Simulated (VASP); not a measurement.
VASP ran on this input.

KPOINTS:
```
Automatic mesh
0
Gamma
11 11 6
0 0 0
```

INCAR:
```
SYSTEM = Re
PREC = Accurate
ENCUT = 400
EDIFF = 1E-6
NELM = 100
ALGO = Normal
LREAL = .FALSE.
LASPH = .TRUE.
ISMEAR = 1
SIGMA = 0.1
GGA = PE
LMAXMIX = 6
LWAVE = .FALSE.
LCHARG = .FALSE.
ISIF = 2
```

POSCAR:
```
Re
1
    1.4076000000    -2.4380350000     0.0000000000
    1.4076000000     2.4380350000     0.0000000000
    0.0000000000     0.0000000000     4.5492000000
Re
2
Cartesian
  0.3333330000   0.6666670000   0.2500000000
  0.6666670000   0.3333330000   0.7500000000
```

POTCAR, in this order: Re (PBE.64 set). Program: vasp_std.

The resulting files:

### standard output
```
 POSCAR found type information on POSCAR Re
 POSCAR found :  1 types and       2 ions
 Reading from existing POTCAR
 Reading from existing POTCAR
 LDA part: xc-table for (Slater+PW92), standard interpolation

 -----------------------------------------------------------------------------
|                                                                             |
|           W    W    AA    RRRRR   N    N  II  N    N   GGGG   !!!           |
|           W    W   A  A   R    R  NN   N  II  NN   N  G    G  !!!           |
|           W    W  A    A  R    R  N N  N  II  N N  N  G       !!!           |
|           W WW W  AAAAAA  RRRRR   N  N N  II  N  N N  G  GGG   !            |
|           WW  WW  A    A  R   R   N   NN  II  N   NN  G    G                |
|           W    W  A    A  R    R  N    N  II  N    N   GGGG   !!!           |
|                                                                             |
|     The distance between some ions is very small. Please check the          |
|     nearest-neighbor list in the OUTCAR file.                               |
|     I HOPE YOU KNOW WHAT YOU ARE DOING!                                     |
|                                                                             |
 -----------------------------------------------------------------------------

 POSCAR, INCAR and KPOINTS ok, starting setup
 WAVECAR not read
 entering main loop
       N       E                     dE             d eps       ncg     rms          rms(c)
DAV:   1     0.365853676587E+03    0.36585E+03   -0.67606E+03 13874   0.157E+03
DAV:   2     0.270183454262E+03   -0.95670E+02   -0.84178E+02 13572   0.516E+02
DAV:   3     0.261020221736E+03   -0.91632E+01   -0.82534E+01 15157   0.197E+02
DAV:   4     0.260647946678E+03   -0.37228E+00   -0.34508E+00 14074   0.200E+01
DAV:   5     0.260636378174E+03   -0.11569E-01   -0.11489E-01 13608   0.297E+00    0.222E+02
DAV:   6     0.295415463654E+03    0.34779E+02   -0.86625E+01 15574   0.245E+02    0.549E+01
DAV:   7     0.296451495861E+03    0.10360E+01   -0.55200E+00 15992   0.645E+01    0.440E+01
DAV:   8     0.296493498695E+03    0.42003E-01   -0.46474E-01 15952   0.148E+01    0.608E+00
DAV:   9     0.296555338802E+03    0.61840E-01   -0.26960E-01 15936   0.161E+01    0.132E+00
DAV:  10     0.296556317410E+03    0.97861E-03   -0.46814E-03 15340   0.838E-01    0.440E-01
DAV:  11     0.296556470780E+03    0.15337E-03   -0.76586E-04 15836   0.772E-01    0.868E-02
DAV:  12     0.296556474292E+03    0.35116E-05   -0.41806E-05 15760   0.959E-02    0.136E-02
DAV:  13     0.296556474215E+03   -0.76801E-07   -0.19855E-06  7613   0.533E-02
   1 F= 0.29655647E+03 E0= 0.29655653E+03  d E =-.162037E-03
```

**OUTCAR**
```
------------------------ aborting loop because EDIFF is reached ----------------------------------------
  FORCE on cell =-STRESS in cart. coord.  units (eV):
  Direction    XX          YY          ZZ          XY          YZ          ZX
  --------------------------------------------------------------------------------------
  Total      197.7343112    198.0710681    398.7683300   -178.2914832   -267.0718276    265.8478169
  in kB    10146.3163134  10163.5962819  20461.9501206  -9148.6488814 -13704.2237422  13641.4162278
  external PRESSURE =   13590.6209053 kB  Pullay stress =       0.0000000 kB
  volume of cell :       31.22
      direct lattice vectors                 reciprocal lattice vectors
     1.407600000 -2.438035000  0.000000000     0.355214550 -0.205083192  0.000000000
     1.407600000  2.438035000  0.000000000     0.355214550  0.205083192  0.000000000
     0.000000000  0.000000000  4.549200000     0.000000000  0.000000000  0.219818869
 POSITION                                       TOTAL-FORCE (eV/Angst)
 -----------------------------------------------------------------------------------
      1.74093     -1.77137      0.25000      -531.441741    534.172375   -799.595569
      0.66667      0.33333      0.75000       531.441741   -534.172375    799.595569
 -----------------------------------------------------------------------------------
    total drift:                               -0.000016      0.000022      0.000027
  FREE ENERGIE OF THE ION-ELECTRON SYSTEM (eV)
  ---------------------------------------------------
  free  energy   TOTEN  =       296.5564742149 eV

  energy  without entropy=      296.5566362522  energy(sigma->0) =      296.55652823
```
(Selected blocks of OUTCAR.)

Question: Read the log: what went wrong, and how is it fixed?

Answer: The cause: fractional coordinates stand under the word Cartesian. The run ends without an error. Against the sound run, the energy per atom (σ→0) rises by 160.667 eV/atom; the pressure goes up by 1374.13 GPa; the largest force rises by 1098.692 eV/Å. To mend it, correct POSCAR.
### POSCAR
```
Re
1
    1.4076000000    -2.4380350000     0.0000000000
    1.4076000000     2.4380350000     0.0000000000
    0.0000000000     0.0000000000     4.5492000000
Re
2
Direct
  0.3333330000   0.6666670000   0.2500000000
  0.6666670000   0.3333330000   0.7500000000
```
The mended run (PBE GGA, plane waves, VASP's PBE PAW potentials (set 64)) converges, and its OSZICAR ends with
```
   1 F= -.24777496E+02 E0= -.24777445E+02  d E =-.153225E-03
```

The compound is Re in the hcp structure. The cell was not relaxed at this level, atoms are displaced from their ideal sites.
